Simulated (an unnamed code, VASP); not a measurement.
## GeCl2: VASP beside the unnamed code

Wanted: the spread between two codes on one cell, functional and k mesh. The cell is generated by rule, not measured, and may not be a known phase. The cell is taken from a series of runs on this material, whose earlier steps may have relaxed, scaled, displaced or heated it; both programs get it as it stands.

Calculated with the unnamed code; plane waves, with VASP 6.6.1 beside it; PBEsol.

## (1) Set-up

It takes space group P-3m1 (No. 164, trigonal). Conventional cell: a = 3.930 Å, b = 3.930 Å, c = 6.366 Å, α = 90.00°, β = 90.00°, γ = 120.00°. Ge has 6 Cl at 2.77 Å nearest. Nearest to Cl lie 3 Ge at 2.77 Å. Farther neighbours and most contacts between anions are not listed.

As a file:

```xyz
3
Lattice="3.9295 0.0000 0.0000 -1.9647 3.4030 0.0000 0.0000 0.0000 6.3658" Properties=species:S:1:pos:R:3 pbc="T T T"
Ge    0.0000    0.0000    0.0000
Cl    0.0000    2.2687    1.5914
Cl    1.9648    1.1343    4.7743
```

## (2) VASP: single point, PBEsol, pair 1

A single point takes one fixed geometry, so differences don't come from the geometry; what else differs is listed under the comparison.

Lines of VASP's logs that name or quote its potential files are left out.

INCAR

```
SYSTEM = GeCl2
PREC = Accurate
ENCUT = 500
EDIFF = 1E-06
NELM = 120
ISMEAR = 0
SIGMA = 0.1
LREAL = .FALSE.
ALGO = Normal
GGA = PS
NBANDS = 20
LORBIT = 11
LWAVE = .FALSE.
LCHARG = .FALSE.
ISIF = 2
LASPH = .TRUE.
GGA_COMPAT = .FALSE.
EFERMI = MIDGAP
KPAR = 2
```

POSCAR

```
GeCl2
1.0
    3.9295000000      0.0000000000      0.0000000000
   -1.9647500000      3.4030500000      0.0000000000
    0.0000000000      0.0000000000      6.3657900000
Ge Cl
1 2
Direct
    0.0000000000      0.0000000000      0.0000000000
    0.3333333333      0.6666666667      0.2500000000
    0.6666666667      0.3333333333      0.7500000000
```

KPOINTS

```
Automatic mesh
0
Gamma
6 6 4
0 0 0
```

PAW data sets: Ge_d and Cl (PBE family, release 64).

The run is started by

```bash
$ mpirun -np 2 vasp_std
```

Numbers of over 12 decimals in the logs are rounded to 6 here.

What it wrote:

```text
[banner, memory and clock lines left out]
running    2 mpi-ranks, on    1 nodes
 distrk:  each k-point on    1 cores,    2 groups
 distr:  one band on    1 cores,    1 groups

 POSCAR found type information on POSCAR GeCl
 POSCAR found :  2 types and       3 ions
|                                                                             |
|               ----> ADVICE to this user running VASP <----                  |
|                                                                             |
|     You enforced a specific xc type in the INCAR file but a different       |
|     [... a line on the potential file left out ...]
|     I HOPE YOU KNOW WHAT YOU ARE DOING!                                     |
|                                                                             |

 LDA part: xc-table for (Slater+PW92), standard interpolation
 POSCAR, INCAR and KPOINTS ok, starting setup
 FFT: planning ... GRIDC
 FFT: planning ... GRID_SOFT
 FFT: planning ... GRID
 WAVECAR not read
 entering main loop
       N       E                     dE             d eps       ncg     rms          rms(c)
DAV:   1     0.237081924508E+03    0.23708E+03   -0.13048E+04  1128   0.226E+03
DAV:   2     0.210074612661E+02   -0.21607E+03   -0.20614E+03  1132   0.559E+02
DAV:   3    -0.102102328429E+02   -0.31218E+02   -0.30608E+02  1148   0.136E+02
DAV:   4    -0.114492618855E+02   -0.12390E+01   -0.12377E+01  1136   0.310E+01
DAV:   5    -0.114866305727E+02   -0.37369E-01   -0.37366E-01  1248   0.564E+00    0.494E+00
DAV:   6    -0.110490212764E+02    0.43761E+00   -0.13933E+00  1256   0.740E+00    0.302E+00
DAV:   7    -0.110430803434E+02    0.59409E-02   -0.17992E-01  1288   0.209E+00    0.163E+00
DAV:   8    -0.110447051862E+02   -0.16248E-02   -0.31876E-02  1272   0.172E+00    0.235E-01
DAV:   9    -0.110437194316E+02    0.98575E-03   -0.63061E-03  1280   0.606E-01    0.135E-01
DAV:  10    -0.110438750627E+02   -0.15563E-03   -0.41159E-04  1104   0.126E-01    0.709E-02
DAV:  11    -0.110439524039E+02   -0.77341E-04   -0.98505E-05  1044   0.661E-02    0.169E-02
DAV:  12    -0.110439530117E+02   -0.60780E-06   -0.18965E-05  1120   0.281E-02    0.875E-03
DAV:  13    -0.110439539466E+02   -0.93489E-06   -0.26892E-06  1028   0.138E-02
   1 F= -.11043954E+02 E0= -.11043954E+02  d E =-.153138E-79
```

From OUTCAR (step 2):

```text
ion  position               nearest neighbor table
   1  0.000  0.000  0.000-   2 2.77   3 2.77   3 2.77   2 2.77   3 2.77   2 2.77
   2  0.333  0.667  0.250-   1 2.77   1 2.77   1 2.77
   3  0.667  0.333  0.750-   1 2.77   1 2.77   1 2.77

  LATTYP: Found a hexagonal cell.
 ALAT       =     3.9295000000
 C/A-ratio  =     1.6200000000

 Subroutine GETGRP returns: Found 12 space group operations
 (whereof 12 operations were pure point group operations)

The static configuration has the point symmetry D_3d.

 Found     24 irreducible k-points:

   k-points           NKPTS =     24   k-points in BZ     NKDIM =     24   number of bands    NBANDS=     20

   dimension x,y,z NGX =    30 NGY =   30 NGZ =   48
   dimension x,y,z NGXF=    60 NGYF=   60 NGZF=   96

   ENCUT  =  500.0 eV  36.75 Ry    6.06 a.u.   7.16  7.16 11.61*2*pi/ulx,y,z

   NELECT =      28.0000    total number of electrons

 k-points in reciprocal lattice and weights: Automatic mesh
   0.00000000  0.00000000  0.00000000       0.007
   0.16666667  0.00000000  0.00000000       0.042
   0.33333333 -0.00000000  0.00000000       0.042
   0.50000000  0.00000000  0.00000000       0.021
   0.16666667  0.16666667  0.00000000       0.042
   0.33333333  0.16666667  0.00000000       0.083
   0.33333333  0.33333333  0.00000000       0.014
   0.00000000  0.00000000  0.25000000       0.014
   0.16666667  0.00000000  0.25000000       0.042
[...]
0.33333333  0.16666667  0.50000000       0.083
   0.33333333  0.33333333  0.50000000       0.014

 average (electrostatic) potential at core
       1 -78.0427       2 -94.0987       3 -94.0987

 E-fermi :   1.5724

 k-point     1 :       0.0000    0.0000    0.0000
  band No.  band energies     occupation
    ...
     10      -1.1430      2.00000
     11      -1.1171      2.00000
     12      -1.1171      2.00000
     13      -1.0004      2.00000
     14      -0.5947      2.00000
     15       3.1270      0.00000
     16       4.3588      0.00000
     17       4.3588      0.00000
     18       8.1903      0.00000
     19       9.5938      0.00000
    ...

 k-point     2 :       0.1667    0.0000    0.0000
  band No.  band energies     occupation
    ...
     10      -1.6407      2.00000
     11      -1.5279      2.00000
     12      -0.9865      2.00000
     13      -0.9862      2.00000
     14       0.0650      2.00000
     15       3.6099      0.00000
     16       4.0641      0.00000
     17       4.4996      0.00000
     18       8.6090      0.00000
     19       8.9764      0.00000
    ...

 k-point     3 :       0.3333   -0.0000    0.0000
  band No.  band energies     occupation
    ...
     10      -2.2481      2.00000
     11      -1.9372      2.00000
     12      -1.1737      2.00000
     13      -1.0419      2.00000
     14       0.0032      2.00000
     15       3.6040      0.00000
     16       4.6632      0.00000
     17       4.8008      0.00000
     18       7.5114      0.00000
     19       9.4188      0.00000
    ...

  Total       -1.9573035     -1.9573071     -2.3454358      0.0000000      0.0000000      0.0000000
  in kB      -36.8392536    -36.8393224    -44.1444590      0.0000000      0.0000000      0.0000000
  external PRESSURE =     -39.2743450 kB  Pullay stress =       0.0000000 kB

  energy-cutoff  :      500.00
  volume of cell :       85.13
      direct lattice vectors                 reciprocal lattice vectors
     3.929500000  0.000000000  0.000000000     0.254485303  0.146927021  0.000000000
    -1.964750000  3.403050000  0.000000000     0.000000000  0.293854043  0.000000000
     0.000000000  0.000000000  6.365790000     0.000000000  0.000000000  0.157089694

 POSITION                                       TOTAL-FORCE (eV/Angst)
 -----------------------------------------------------------------------------------
      0.00000      0.00000      0.00000         0.000000      0.000000      0.000000
     -0.00000      2.26870      1.59145        -0.000000      0.000000     -0.731745
      1.96475      1.13435      4.77434         0.000000      0.000000      0.731745
 -----------------------------------------------------------------------------------
    total drift:                                0.000000      0.000000     -0.000000

  FREE ENERGIE OF THE ION-ELECTRON SYSTEM (eV)
  ---------------------------------------------------
  free  energy   TOTEN  =       -11.0439539466 eV

  energy  without entropy=      -11.0439539466  energy(sigma->0) =      -11.04395395

 total charge
# of ion       s       p       d       tot
------------------------------------------
    1        1.429   0.485  10.013  11.927
    2        1.599   3.428   0.000   5.027
    3        1.599   3.428   0.000   5.027
--------------------------------------------------
tot          4.627   7.342  10.013  21.981

[... 3 further parts left out ...]
```

The gap is read on the k-mesh alone, so it is an upper bound where the band edges lie off the mesh. The PAW data sets were made with PBE, which is usual practice but a small mismatch for other functionals.

## (3) the unnamed code: single point, PBEsol, pair 1

The unnamed code runs on its default PAW (the set named soft_2) files.

The same cell, functional, mesh and smearing now go to the unnamed code, which takes its cutoff from its data sets.

input.yaml

```yaml
crystal:
  lattice:
    - [3.9295, 0.0, 0.0]
    - [-1.96475, 3.40305, 0.0]
    - [0.0, 0.0, 6.36579]
  atoms:
    - { symbol: Ge, position: [0.0, 0.0, 0.0] }
    - { symbol: Cl, position: [0.333333, 0.666667, 0.25] }
    - { symbol: Cl, position: [0.666667, 0.333333, 0.75] }
kpoints:
  mp_grid: { grid: [6, 6, 4] }
hamiltonian:
  xc: pbesol
scf:
  occupations: { method: gaussian, width: 0.1 }
output:
  forces: true
  stress: true
  eigenvalues: true
```

The run is started by

```bash
$ dft run input.yaml --threads 4 --pin off --max-ram 7168MiB --backend cpu --events-out ev --progress --plain --runs-dir out
```

What it wrote:

```text
Warning: the atoms were moved onto the symmetric positions of the space group found under crystal.symmetry.tolerance 1.0e-5 (fractional; no operation is sought that the atoms, as they stand in a round, miss by more than twice it, and no atom is moved by as much as it), and the run uses the moved positions. Before a round's move an operation carried an atom to 3.93e-6 Å from where it should land, the largest such dist [...]
Engine: dft, aarch64-unknown-linux-gnu
Pseudopotentials: kind: paw
Pseudopotential: Ge, paw, valence charge 14, recommended cutoff 420 eV (normal), Ge.paw
Pseudopotential: Cl, paw, valence charge 7, recommended cutoff 420 eV (normal), Cl.paw
Functional definition: PBEsol
  exchange = pbesol_x
  correlation = pbesol_c
Crystal: 3 atoms, lattice volume = 85.125 Å³
Basis set: ecut = 420 eV, 1701 PW (Γ), exchange–correlation on 54×54×90 points (8 copies of the dense FFT grid, shifted against one another)
Bands: 18, of which v1, the nominal top of the filled ones, is band 14 counted from 1 (13 counted from 0)
Symmetry: 12 space group operations
Space group: P-3m1 (ITA 164), of the structure as read, at distance tolerance 4.4e-5 Å
k-points: 24 of 144
Non-local potential: Ge, projectors of the file, l = 0: 2, l = 1: 2, l = 2: 3, l = 3: 1
Non-local potential: Cl, projectors of the file, l = 0: 2, l = 1: 2, l = 2: 2
PAW form: soft (Blöchl's): semilocal exchange-correlation on the pseudo side does not see the compensation charge
PAW frozen core: Ge, regenerated for the run's functional, and the local potential with it (the file was generated under x = pbe(κ = 0.804, μ = 0.219515), c = pbe(β = 0.066725))
PAW frozen core: Cl, regenerated for the run's functional, and the local potential with it (the file was generated under x = pbe(κ = 0.804, μ = 0.219515), c = pbe(β = 0.066725))
PAW one-centre angular grid: Ge, 590 points (default); XC on 64 Gauss nodes
PAW one-centre angular grid: Cl, 110 points (default); XC on 64 Gauss nodes
Initial density: superposition of atomic densities (neutral atoms: chi_scale 0, normalization atom), corrected by the library's trained network
Initial wavefunctions: pseudopotential atomic-orbital guess
Functional: x = pbesol(κ = 0.804, μ = 0.123457), c = pbesol(β = 0.046)
SCF iter   1: F=—  HF=-6377.236768 eV  |F-HF|=—  |Δ(HF+E_count)|=         —  Δρ=2.72e-3  dr2=1.09e-2  ethr=1.77e-3  ⟨swp⟩=6.1  Hψ=2138  notcnv=0
preconditioner: auto → Resta (q_TF=auto, 2.267 Å⁻¹)  ε∞=3.9  [insulator: Δε(μ)=2.610 eV  Ē_g=10.004 eV  σ=0.100 eV  W_gap=1.00  n_scr=22 (ndim 8)  ℏωp=17.1 eV  f_vac=0.123  D(μ)=0.00/eV (n_scr^D=0)  ε∞_Penn≈3.9]
SCF iter   2: F=—  HF=-6377.233043 eV  |F-HF|=—  |Δ(HF+E_count)|=   3.72e-3  Δρ=1.02e-3  dr2=1.16e-3  ethr=3.89e-5  ⟨swp⟩=2.2  Hψ=771  notcnv=0
SCF iter   3: F=—  HF=-6377.233044 eV  |F-HF|=—  |Δ(HF+E_count)|=   1.05e-6  Δρ=3.45e-4  dr2=6.97e-5  ethr=4.13e-6  ⟨swp⟩=2.2  Hψ=747  notcnv=0
SCF iter   4: F=—  HF=-6377.233075 eV  |F-HF|=—  |Δ(HF+E_count)|=   3.10e-5  Δρ=1.39e-4  dr2=1.74e-5  ethr=2.49e-7  ⟨swp⟩=2.0  Hψ=701  notcnv=0
SCF iter   5: F=—  HF=-6377.233085 eV  |F-HF|=—  |Δ(HF+E_count)|=   9.90e-6  Δρ=3.79e-5  dr2=2.37e-6  ethr=6.22e-8  ⟨swp⟩=2.0  Hψ=761  notcnv=0
SCF iter   6: F=—  HF=-6377.233086 eV  |F-HF|=—  |Δ(HF+E_count)|=   9.58e-7  Δρ=1.60e-5  dr2=3.64e-7  ethr=8.45e-9  ⟨swp⟩=2.8  Hψ=727  notcnv=0
SCF iter   7: F=-6377.233086 eV  HF=-6377.233086 eV  |F-HF|=7.29e-9  |Δ(HF+E_count)|=   3.77e-8  Δρ=4.24e-6  dr2=2.31e-8  ethr=3.57e-10  ⟨swp⟩=5.1  Hψ=1767  notcnv=0
SCF 1 converged in 7 iterations: F = -6377.233086 eV  dr2 = 2.31e-8
  greatest PAW one-centre occupation: 0.999 electrons in one spin orbital (limit 2), on the Ge atom at site 0 (counted from 0), in its partial waves of l = 2
SCF converged after 7 iterations
Free energy (F): -6377.233086 eV
Harris-Foulkes:  -6377.233086 eV  (|F-HF|=7.29e-9)
Internal energy: -6377.233086 eV  (E = F + TS)
E sigma→0 (E₀):  -6377.233086 eV
Fermi energy:    3.237838 eV
--- Per-component energies (eV) ---
  E_band       = -274.910418
  E_kinetic    = 425.132447
  E_local      = -3553.311337  (includes V_loc(G=0)·N_el)
  E_nonlocal   = 470.501167
  E_hartree    = 1489.034099
  E_xc         = -283.860325
  E_vxc        = -303.055363  (∫ρ·V_xc dr)
  E_paw        = -3254.101251  (= ΣΔE_a)
  E_vpaw       = -292.245047  (= ΣTr[D̂ρ^β])
  E_aug_tail   = 0.000492  (compensation charges beyond the density's cutoff)
  E_ewald      = -1671.703179
  E_core_change = 1.074800  (= ΣΔE_core)
  E_smearing   = -0.000000  (= −TS)
  E_closure    = -0.000000  (closes the sum)
  Σ components = -6377.233086   (vs F -6377.233086, Δ=0.00e0)
--- Forces (eV/Å), atoms counted from 1 ---
  atom   1  Ge    -0.00000000     0.00000000     0.00000000
  atom   2  Cl    -0.00000000     0.00000000    -0.73629802
  atom   3  Cl     0.00000000    -0.00000000     0.73629802
  max |Σ_I F_I| component: 3.70e-17 eV/Å
--- Stress (GPa, compression-positive) ---
       -3.621379       0.000000      -0.000000
        0.000000      -3.621379       0.000000
       -0.000000       0.000000      -4.354538
  P = ⅓ Tr σ = -3.8658 GPa (-38.658 kbar)
--- Band table (eV; the first three rows and the last of 24) ---
  k-point 0: bands = [... 10 lower, 0.5486, 0.5486, 0.6685, 1.0674, 4.7881, 6.0165, 6.0165, 9.8631]
  k-point 1: bands = [... 10 lower, 0.4839, 0.5929, 0.5929, 1.5569, 4.6801, 5.9802, 5.9802, 10.1986]
  k-point 2: bands = [... 10 lower, 0.4650, 0.6174, 0.6174, 1.8417, 4.5666, 5.9446, 5.9446, 10.5973]
  k-point 23: bands = [... 10 lower, -0.9975, 0.5347, 0.5347, 1.9065, 5.8730, 5.8730, 6.7159, 11.2304]
```

Run time: 0.77 s. Hardware: 4 threads of Arm Neoverse V1, shared host; peak memory 0.36 GiB.

In the SCF lines HF is the Harris–Foulkes energy and dr2 the Hartree energy of the density residual, in eV; the loop may stop once dr2 is under the threshold and the program's other checks hold. Hψ counts applications of the Hamiltonian.

The run ends at a pressure of -3.87 GPa, with forces up to 0.74 eV/Å.

## (4) Side by side

Known differences besides the potentials themselves: the cutoff is 420 eV in the unnamed code and 500 eV in VASP; the unnamed code makes its cores anew for this functional, VASP keeps those of its PBE data sets. Total energies have different zeros and are not compared.

The two programs side by side:

| quantity | unnamed code | VASP | difference |
| --- | --- | --- | --- |
| pressure (GPa) | -3.87 | -3.93 | +0.06 |
| gap on the k mesh (eV) | 2.660 | 2.661 | -0.001 |

Forces (eV/Å; atoms numbered as in POSCAR):

| atom | unnamed code x, y, z | VASP x, y, z |
| --- | --- | --- |
| Ge1 | 0.000, 0.000, 0.000 | 0.000, 0.000, 0.000 |
| Cl2 | 0.000, 0.000, -0.736 | 0.000, 0.000, -0.732 |
| Cl3 | 0.000, 0.000, 0.736 | 0.000, 0.000, 0.732 |

The forces differ by 2.1 meV/Å r.m.s., which is 0.6 % of the r.m.s. force of 0.345 eV/Å (both taken over all components). A gap on the mesh is an upper bound, since the band edges may lie between its points.

## (5) VASP: single point, PBEsol, pair 2

With cell and atoms fixed, the geometry can't cause a difference; cores, projectors, grids and the points listed under the comparison can. This pair takes another cell of the material, with 9 atoms against 3 for the pair before.

INCAR, as its differences from that of step 2:

```diff
@@ -6,3 +6,3 @@
 ISMEAR = 0
-SIGMA = 0.1
+SIGMA = 0.02
 LREAL = .FALSE.
@@ -10,3 +10,3 @@
 GGA = PS
-NBANDS = 20
+NBANDS = 52
 LORBIT = 11
```

POSCAR

```
GeCl2
1.0
    0.0000000000      0.0000000000     -6.2937305710
    0.0000000000     -6.6718754365      0.0000000000
   -5.7780136189     -3.3359377183      0.0000000000
Ge Cl
3 6
Direct
    0.0102947312      0.6666663756      0.6666663756
    0.9999997510      0.3333330423      0.3333330423
    0.9897047709      0.9999997090      0.9999997090
    0.7668498297      0.2952583014      0.6857044367
    0.7668498297      0.0190363888      0.2952583014
    0.7668498297      0.6857044367      0.0190363888
    0.2331496724      0.6476296958      0.3714077832
    0.2331496724      0.3714077832      0.9809616479
    0.2331496724      0.9809616479      0.6476296958
```

KPOINTS

```
Automatic mesh
0
Gamma
4 6 6
0 0 0
```

The run is started by

```bash
$ mpirun -np 2 vasp_std
```

What it wrote:

```text
[banner, memory and clock lines left out]
running    2 mpi-ranks, on    1 nodes
[...]
[... a notice as in an earlier step ...]

 LDA part: xc-table for (Slater+PW92), standard interpolation
 POSCAR, INCAR and KPOINTS ok, starting setup
[...]
entering main loop
       N       E                     dE             d eps       ncg     rms          rms(c)
DAV:   1     0.102303776026E+04    0.10230E+04   -0.36954E+04  4228   0.275E+03
DAV:   2     0.183923596176E+03   -0.83911E+03   -0.80285E+03  3304   0.861E+02
DAV:   3    -0.177123980436E+02   -0.20164E+03   -0.19614E+03  3740   0.218E+02
DAV:   4    -0.338071539373E+02   -0.16095E+02   -0.15907E+02  3624   0.744E+01
[...]
DAV:  12    -0.336034970336E+02   -0.10215E-04   -0.21941E-05  3460   0.204E-02    0.778E-03
DAV:  13    -0.336034990644E+02   -0.20309E-05   -0.34684E-06  3056   0.979E-03    0.274E-03
DAV:  14    -0.336034989629E+02    0.10150E-06   -0.66447E-07  2008   0.368E-03
   1 F= -.33603499E+02 E0= -.33603499E+02  d E =0.000000E+00
```

From OUTCAR (step 5):

```text
  Total        1.3181557      1.3181557      0.6275171     -0.0000000     -0.0000000      0.0000000
  in kB        8.7044763      8.7044763      4.1438259     -0.0000001     -0.0000000      0.0000000
  external PRESSURE =       7.1842595 kB  Pullay stress =       0.0000000 kB

 POSITION                                       TOTAL-FORCE (eV/Angst)
 -----------------------------------------------------------------------------------
     -3.85201     -6.67187     -0.06479         0.000000      0.000000      0.120768
     -1.92600     -3.33593     -6.29373         0.000000      0.000000     -0.000000
     -5.77801    -10.00781     -6.22894         0.000000      0.000000     -0.120768
     -3.96201     -4.25739     -4.82635         0.104166      0.096363      0.087355
     -1.70601     -1.11197     -4.82635         0.031370     -0.138392      0.087355
     -0.10999     -4.63844     -4.82635        -0.135536      0.042029      0.087355
     -2.14600     -5.55990     -1.46738        -0.031370      0.138392     -0.087355
     -5.66801     -5.75041     -1.46738        -0.104166     -0.096363     -0.087355
     -3.74201     -8.70531     -1.46738         0.135536     -0.042029     -0.087355
 -----------------------------------------------------------------------------------
    total drift:                               -0.001814     -0.011478     -0.011534

  FREE ENERGIE OF THE ION-ELECTRON SYSTEM (eV)
  ---------------------------------------------------
  free  energy   TOTEN  =       -33.6034989629 eV

  energy  without entropy=      -33.6034989629  energy(sigma->0) =      -33.60349896

[... 3 further parts left out ...]
[key lines of the parts left out:]
E-fermi :   2.2649
```

The run ends at a pressure of 0.72 GPa, with forces up to 0.17 eV/Å.

[end of part 1 of 2]

[Lines on the potential files, build, host, timing and source positions are cut from VASP's logs without a mark.]

[Logs are printed without paths, hosts, clocks, repeated set-up lines and the standing remarks that a program may print on its own settings, such as how far it seeks lower states.]

[Hosts, paths, dates, database ids (printed as entryN), source tags and the programs' standing remarks are cut or masked in the printed files.]

[VASP runs that did not converge can be left out without a line of their own.]
